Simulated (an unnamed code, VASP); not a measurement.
## Cross-check of Hf16Pt21O28 (o-HfO2(111) on Pt(111), periodic, layer 11.0 A thick, 4 interface O taken out) between VASP and the unnamed code

One calculation is typed for both programs; each brings its own data sets. How far apart do they land? Of the first pair: The structure shown is the start of the unnamed-code relaxation below; VASP solves that cell, so the two are compared at the walk's first step.

Main program and level: unnamed code; plane waves, with VASP 6.6.1 beside it; PBE.

## (1) Set-up

The cell holds 65 atoms: 21 Pt, 28 O and 16 Hf. Cell: a = 7.427 Å, b = 7.427 Å, c = 18.989 Å, α = 90.0°, β = 90.0°, γ = 60.0°. It derives from Pt. O-HfO2(111) slab, 4 repeats (11.0 A between outer planes), strained in the plane by up to 3.7 % to a cell of 48 A^2 of Pt(111) (3 repeats); periodic, two interfaces; starting gap 1.9 A. Of 4 lateral registries the lowest after a short relaxation was kept. Relaxed with the MACE-MP-0b2 potential, the cell's length along the normal too. Then 4 of the 8 O of o-HfO2 next to Pt, drawn at random, were taken out, and the atoms relaxed again. Lattice constants are starting values near those of PBE. The structure's axis is c.

## (2) the unnamed code: relaxation, PBE

The unnamed code runs on its default PAW (the set named soft_2) files.

The two programs are compared at the cell with which this relaxation starts, whose forces are those of its first step.

input.yaml

```yaml
crystal:
  lattice:
    - [7.42719, 0.0, 0.0]
    - [3.71359, 6.43214, 0.0]
    - [0.0, 0.0, 18.98928]
  atoms:
    - { symbol: Pt, position: [0.69768, 0.43421, 0.9691] }
    - { symbol: Pt, position: [0.94924, 0.37899, 0.10536] }
    - { symbol: Pt, position: [0.77869, 0.59167, 0.2381] }
    - { symbol: Pt, position: [0.41719, 0.28733, 0.98422] }
    - { symbol: Pt, position: [0.66358, 0.24031, 0.11283] }
    - { symbol: Pt, position: [0.4966, 0.44598, 0.23742] }
    - { symbol: Pt, position: [0.13046, 0.1459, 0.97844] }
    - { symbol: Pt, position: [0.37301, 0.09852, 0.11564] }
    - { symbol: Pt, position: [0.19257, 0.31789, 0.24596] }
    - { symbol: Pt, position: [0.84371, 0.00721, 0.98513] }
    - { symbol: Pt, position: [0.08463, 0.95821, 0.1186] }
    - { symbol: Pt, position: [0.92349, 0.16871, 0.2552] }
    - { symbol: Pt, position: [0.55486, 0.86263, 0.98787] }
    - { symbol: Pt, position: [0.80788, 0.80782, 0.11123] }
    - { symbol: Pt, position: [0.63539, 0.02216, 0.2377] }
    - { symbol: Pt, position: [0.26975, 0.71971, 0.9966] }
    - { symbol: Pt, position: [0.52703, 0.66389, 0.11671] }
    - { symbol: Pt, position: [0.34582, 0.8847, 0.24184] }
    - { symbol: Pt, position: [0.97549, 0.57784, 0.96824] }
    - { symbol: Pt, position: [0.2288, 0.52054, 0.11331] }
    - { symbol: Pt, position: [0.07089, 0.74147, 0.24424] }
    - { symbol: O, position: [0.61076, 0.00012, 0.34987] }
    - { symbol: O, position: [0.43822, 0.59351, 0.37724] }
    - { symbol: Hf, position: [0.63079, 0.26124, 0.37601] }
    - { symbol: Hf, position: [0.62512, 0.72863, 0.37838] }
    - { symbol: Hf, position: [0.12132, 0.79363, 0.39107] }
    - { symbol: O, position: [0.96515, 0.62673, 0.39623] }
    - { symbol: Hf, position: [0.11258, 0.29951, 0.38678] }
    - { symbol: O, position: [0.26188, 0.98508, 0.41786] }
    - { symbol: O, position: [0.80726, 0.4006, 0.41359] }
    - { symbol: O, position: [0.36327, 0.31575, 0.42858] }
    - { symbol: O, position: [0.85347, 0.02301, 0.44434] }
    - { symbol: O, position: [0.22232, 0.71303, 0.49501] }
    - { symbol: O, position: [0.6102, 0.76506, 0.4849] }
    - { symbol: O, position: [0.0967, 0.30154, 0.51017] }
    - { symbol: Hf, position: [0.30525, 0.94457, 0.53361] }
    - { symbol: Hf, position: [0.29103, 0.4294, 0.53456] }
    - { symbol: Hf, position: [0.77727, 0.48816, 0.54447] }
    - { symbol: O, position: [0.61719, 0.32822, 0.53498] }
    - { symbol: Hf, position: [0.79103, 0.99415, 0.54984] }
    - { symbol: O, position: [0.92826, 0.67842, 0.5764] }
    - { symbol: O, position: [0.4637, 0.09719, 0.57668] }
    - { symbol: O, position: [0.02895, 0.02179, 0.58958] }
    - { symbol: O, position: [0.4943, 0.7005, 0.60485] }
    - { symbol: O, position: [0.88249, 0.4001, 0.64559] }
    - { symbol: O, position: [0.29328, 0.45846, 0.64359] }
    - { symbol: O, position: [0.75961, 0.00512, 0.67061] }
    - { symbol: Hf, position: [0.96657, 0.6422, 0.68583] }
    - { symbol: Hf, position: [0.96774, 0.12901, 0.69963] }
    - { symbol: Hf, position: [0.43922, 0.17917, 0.69255] }
    - { symbol: O, position: [0.2902, 0.01359, 0.69461] }
    - { symbol: Hf, position: [0.44695, 0.67486, 0.70897] }
    - { symbol: O, position: [0.61432, 0.35086, 0.74461] }
    - { symbol: O, position: [0.12928, 0.78668, 0.72752] }
    - { symbol: O, position: [0.70556, 0.70256, 0.74633] }
    - { symbol: O, position: [0.12233, 0.38873, 0.75069] }
    - { symbol: O, position: [0.47036, 0.10908, 0.81261] }
    - { symbol: O, position: [0.98863, 0.15138, 0.8168] }
    - { symbol: O, position: [0.39837, 0.786, 0.8206] }
    - { symbol: Hf, position: [0.6513, 0.24479, 0.84922] }
    - { symbol: Hf, position: [0.65424, 0.79217, 0.85242] }
    - { symbol: Hf, position: [0.13375, 0.82262, 0.86448] }
    - { symbol: Hf, position: [0.17619, 0.30392, 0.853] }
    - { symbol: O, position: [0.30588, 0.49852, 0.84405] }
    - { symbol: O, position: [0.83797, 0.91984, 0.82696] }
kpoints:
  mp_grid: { grid: [3, 3, 1] }
hamiltonian:
  xc: pbe
scf:
  occupations: { method: fermi_dirac, width: 0.1 }
output:
  forces: true
relax:
  f_tol: 0.04
  max_steps: 150
  cell: { fix: [a, b, alpha, beta, gamma] }
```

On the command line:

```
$ dft run input.yaml --threads 6 --pin off --max-ram 102400MiB --backend cuda --events-out ev --progress --plain --runs-dir out
```

Numbers of over 12 decimals in the logs are rounded to 6 here.

The log of the run:

```text
Engine: dft, x86_64-unknown-linux-gnu
Pseudopotentials: kind: paw
Pseudopotential: Pt, paw, valence charge 18, recommended cutoff 420 eV (normal), Pt.paw
Pseudopotential: O, paw, valence charge 6, recommended cutoff 420 eV (normal), O.paw
Pseudopotential: Hf, paw, valence charge 26, recommended cutoff 420 eV (normal), Hf.paw
Functional definition: PBE
  parameter kappa = 0.804
  parameter beta = 0.066725
  exchange = pbe_x(kappa = kappa, mu = beta*pi^2/3)
  correlation = pbe_c(beta = beta)
device memory: the entry about to start is reckoned to put 20.2 GiB on a device that reports 54.3 GiB free
GPU FFT provider: cuFFT
GPU libraries: cuBLAS 13.8.2, cuFFT 12.4.0, cuSOLVER 12.3.4
Crystal: 65 atoms, lattice volume = 907.170 Å³
Basis set: ecut = 420 eV, 17811 PW (Γ), exchange–correlation on 100×100×256 points (8 copies of the dense FFT grid, shifted against one another)
Bands: 578, of which v1, the nominal top of the filled ones, is band 481 counted from 1 (480 counted from 0)
Symmetry: 1 space group operations
Space group: P1 (ITA 1), of the structure as read, at distance tolerance 9.7e-5 Å
k-points: 5 of 9 (time reversal used)
Non-local potential: Pt, projectors of the file, l = 0: 3, l = 1: 2, l = 2: 2, l = 3: 1
Non-local potential: O, projectors of the file, l = 0: 2, l = 1: 2, l = 2: 1
Non-local potential: Hf, projectors of the file, l = 0: 3, l = 1: 2, l = 2: 2, l = 3: 3
PAW form: soft (Blöchl's): semilocal exchange-correlation on the pseudo side does not see the compensation charge
PAW one-centre angular grid: Pt, 590 points (default); XC on 64 Gauss nodes
PAW one-centre angular grid: O, 110 points (default); XC on 64 Gauss nodes
PAW one-centre angular grid: Hf, 590 points (default); XC on 64 Gauss nodes
Initial density: superposition of atomic densities (neutral atoms: chi_scale 0, normalization atom), corrected by the library's trained network
Initial wavefunctions: pseudopotential atomic-orbital guess
GPU buffer pool allocated for 320000 grid points (all kernels)
GPU transforms: local potential and band sums: pruned to the plane-wave sphere, on 50×50×125
Functional: x = pbe(κ = 0.804, μ = 0.219515), c = pbe(β = 0.066725)
SCF iter   1: F=—  HF=-530487.034982 eV  |F-HF|=—  |Δ(HF+E_count)|=         —  Δρ=1.03e-2  dr2=1.20e1  ethr=1.77e-3  ⟨swp⟩=5.0  Hψ=8962  notcnv=0  defer=188
preconditioner: auto → LDOS  [metal: Δε(μ)=0.010 eV  Ē_g=14.794 eV  σ=0.100 eV  W_gap=0.03  n_scr=310 (ndim 8)  ℏωp=34.0 eV  f_vac=0.023  D(μ)=26.17/eV (n_scr^D=186)  β→1.0]
SCF iter   2: F=—  HF=-530487.237016 eV  |F-HF|=—  |Δ(HF+E_count)|=   2.02e-1  Δρ=1.41e-2  dr2=7.71e0  ethr=1.25e-3  ⟨swp⟩=2.0  Hψ=3536  notcnv=0  defer=227
SCF iter   3: F=—  HF=-530486.370862 eV  |F-HF|=—  |Δ(HF+E_count)|=   8.66e-1  Δρ=5.46e-3  dr2=1.03e0  ethr=8.02e-4  ⟨swp⟩=2.0  Hψ=3422  notcnv=0  defer=350
SCF iter   4: F=—  HF=-530486.281601 eV  |F-HF|=—  |Δ(HF+E_count)|=   8.93e-2  Δρ=3.28e-3  dr2=2.33e-1  ethr=1.07e-4  ⟨swp⟩=3.4  Hψ=4216  notcnv=0  defer=345
SCF iter   5: F=—  HF=-530486.247684 eV  |F-HF|=—  |Δ(HF+E_count)|=   3.39e-2  Δρ=9.98e-4  dr2=2.27e-2  ethr=2.43e-5  ⟨swp⟩=2.0  Hψ=3781  notcnv=0  defer=311
SCF iter   6: F=—  HF=-530486.252601 eV  |F-HF|=—  |Δ(HF+E_count)|=   4.92e-3  Δρ=6.62e-4  dr2=5.87e-3  ethr=2.36e-6  ⟨swp⟩=2.0  Hψ=3995  notcnv=0  defer=311
SCF iter   7: F=—  HF=-530486.253955 eV  |F-HF|=—  |Δ(HF+E_count)|=   1.35e-3  Δρ=2.29e-4  dr2=7.88e-4  ethr=6.10e-7  ⟨swp⟩=2.0  Hψ=4014  notcnv=0  defer=311
SCF iter   8: F=—  HF=-530486.244224 eV  |F-HF|=—  |Δ(HF+E_count)|=   9.73e-3  Δρ=1.15e-4  dr2=1.74e-4  ethr=8.19e-8  ⟨swp⟩=2.0  Hψ=4041  notcnv=0  defer=311
SCF iter   9: F=—  HF=-530486.244323 eV  |F-HF|=—  |Δ(HF+E_count)|=   9.88e-5  Δρ=5.14e-5  dr2=3.50e-5  ethr=1.81e-8  ⟨swp⟩=2.0  Hψ=4014  notcnv=0  defer=311
SCF iter  10: F=—  HF=-530486.250028 eV  |F-HF|=—  |Δ(HF+E_count)|=   5.71e-3  Δρ=2.46e-5  dr2=8.44e-6  ethr=3.64e-9  ⟨swp⟩=2.0  Hψ=4503  notcnv=0  defer=311
SCF iter  11: F=—  HF=-530486.250027 eV  |F-HF|=—  |Δ(HF+E_count)|=   6.41e-7  Δρ=1.24e-5  dr2=2.09e-6  ethr=8.78e-10  ⟨swp⟩=2.0  Hψ=3999  notcnv=0  defer=311
SCF iter  12: F=—  HF=-530486.250027 eV  |F-HF|=—  |Δ(HF+E_count)|=   7.47e-8  Δρ=6.18e-6  dr2=4.48e-7  ethr=2.18e-10  ⟨swp⟩=2.0  Hψ=3926  notcnv=0  defer=311
SCF iter  13: F=-530486.250027 eV  HF=-530486.250027 eV  |F-HF|=5.27e-8  |Δ(HF+E_count)|=   3.54e-8  Δρ=2.39e-6  dr2=6.51e-8  ethr=1.04e-11  ⟨swp⟩=4.0  Hψ=7839  notcnv=0
SCF 1 converged in 13 iterations: F = -530486.250027 eV  dr2 = 6.51e-8
  greatest PAW one-centre occupation: 1.000 electrons in one spin orbital (limit 2), on the Pt atom at site 15 (counted from 0), in its partial waves of l = 0
[...]
--- Relaxed structure (16 steps of the walk, 14 accepted, 2 SCFs on fresh bases) ---
  F+E_penalty+E_count = -530487.24300179 eV   max|allowed force component| = 3.325e-2 eV/Å   (the final SCF, on the basis selected at the relaxed cell)
  cell:  # Å, volume = 890.2764 Å³
    - [7.42719, 0, 0]
    - [3.71359, 6.43214, 0]
    - [0, 0, 18.635662]
  atoms:
    - { symbol: Pt, position: [0.698038, 0.394860, 0.977358] }
    - { symbol: Pt, position: [0.946533, 0.333999, 0.107862] }
    - { symbol: Pt, position: [0.770904, 0.559322, 0.238630] }
    - { symbol: Pt, position: [0.413141, 0.244080, 0.985140] }
    - { symbol: Pt, position: [0.660327, 0.197698, 0.114155] }
    - { symbol: Pt, position: [0.480391, 0.418773, 0.236758] }
    - { symbol: Pt, position: [0.130261, 0.099992, 0.978437] }
    - { symbol: Pt, position: [0.370344, 0.051832, 0.114024] }
    - { symbol: Pt, position: [0.185917, 0.286350, 0.243853] }
    - { symbol: Pt, position: [0.840026, -0.034114, 0.992407] }
    - { symbol: Pt, position: [0.083687, 0.912056, 0.117390] }
    - { symbol: Pt, position: [0.914226, 0.135463, 0.257200] }
    - { symbol: Pt, position: [0.552289, 0.819345, 0.989060] }
    - { symbol: Pt, position: [0.803103, 0.763182, 0.114449] }
    - { symbol: Pt, position: [0.619159, -0.00262032, 0.238044] }
    - { symbol: Pt, position: [0.270405, 0.674446, 0.995940] }
    - { symbol: Pt, position: [0.520436, 0.620224, 0.114140] }
    - { symbol: Pt, position: [0.334046, 0.853253, 0.239125] }
    - { symbol: Pt, position: [0.976109, 0.539138, 0.969000] }
    - { symbol: Pt, position: [0.226137, 0.475820, 0.112263] }
    - { symbol: Pt, position: [0.056784, 0.709590, 0.240066] }
    - { symbol: O, position: [0.602696, 0.027020, 0.348063] }
    - { symbol: O, position: [0.450074, 0.620605, 0.373335] }
    - { symbol: Hf, position: [0.635703, 0.288402, 0.378268] }
    - { symbol: Hf, position: [0.649675, 0.744554, 0.376126] }
    - { symbol: Hf, position: [0.130136, 0.818182, 0.384549] }
    - { symbol: O, position: [0.978328, 0.646218, 0.392814] }
    - { symbol: Hf, position: [0.121867, 0.320451, 0.386467] }
    - { symbol: O, position: [0.247551, 1.016361, 0.419489] }
    - { symbol: O, position: [0.817017, 0.418351, 0.419801] }
    - { symbol: O, position: [0.370357, 0.335309, 0.429862] }
    - { symbol: O, position: [0.855348, 0.037216, 0.443010] }
    - { symbol: O, position: [0.235602, 0.731962, 0.493489] }
    - { symbol: O, position: [0.622912, 0.802837, 0.485659] }
    - { symbol: O, position: [0.103237, 0.320712, 0.514406] }
    - { symbol: Hf, position: [0.294751, 0.972603, 0.532607] }
    - { symbol: Hf, position: [0.287605, 0.459466, 0.534744] }
    - { symbol: Hf, position: [0.777651, 0.510240, 0.540413] }
    - { symbol: O, position: [0.621217, 0.346171, 0.536584] }
    - { symbol: Hf, position: [0.775973, 1.010378, 0.545131] }
    - { symbol: O, position: [0.941727, 0.691789, 0.574783] }
    - { symbol: O, position: [0.459411, 0.124337, 0.578306] }
    - { symbol: O, position: [0.022964, 0.036731, 0.587150] }
    - { symbol: O, position: [0.501287, 0.722847, 0.602972] }
    - { symbol: O, position: [0.886610, 0.417545, 0.645226] }
    - { symbol: O, position: [0.304211, 0.491012, 0.645455] }
    - { symbol: O, position: [0.758924, 0.015721, 0.671160] }
    - { symbol: Hf, position: [0.965599, 0.660952, 0.685985] }
    - { symbol: Hf, position: [0.957839, 0.148030, 0.697388] }
    - { symbol: Hf, position: [0.433518, 0.200743, 0.693406] }
    - { symbol: O, position: [0.284340, 0.031484, 0.692356] }
    - { symbol: Hf, position: [0.442312, 0.688846, 0.706633] }
    - { symbol: O, position: [0.611952, 0.366040, 0.741893] }
    - { symbol: O, position: [0.125477, 0.804296, 0.733308] }
    - { symbol: O, position: [0.714577, 0.708107, 0.746954] }
    - { symbol: O, position: [0.138387, 0.407264, 0.749561] }
    - { symbol: O, position: [0.473487, 0.116946, 0.811297] }
    - { symbol: O, position: [0.971630, 0.194521, 0.813165] }
    - { symbol: O, position: [0.405321, 0.794307, 0.817987] }
    - { symbol: Hf, position: [0.651044, 0.263889, 0.848888] }
    - { symbol: Hf, position: [0.652562, 0.812947, 0.852594] }
    - { symbol: Hf, position: [0.152908, 0.808905, 0.861127] }
    - { symbol: Hf, position: [0.171447, 0.303951, 0.853038] }
    - { symbol: O, position: [0.318295, 0.495986, 0.849978] }
    - { symbol: O, position: [0.841228, 0.938267, 0.838682] }
```

Wall time 60 s (1 × NVIDIA H100 80GB HBM3 with 6 threads of AMD EPYC 7R13 (Zen 3), shared host); peak memory 1.4 GiB.

(Continued in part 2 of 2.)

[Lines on the potential files, build, host, timing and source positions are cut from VASP's logs without a mark.]

[Logs are printed without paths, hosts, clocks, repeated set-up lines and the standing remarks that a program may print on its own settings, such as how far it seeks lower states.]

[Hosts, paths, dates, database ids (printed as entryN), source tags and the programs' standing remarks are cut or masked in the printed files.]

[VASP runs that did not converge can be left out without a line of their own.]
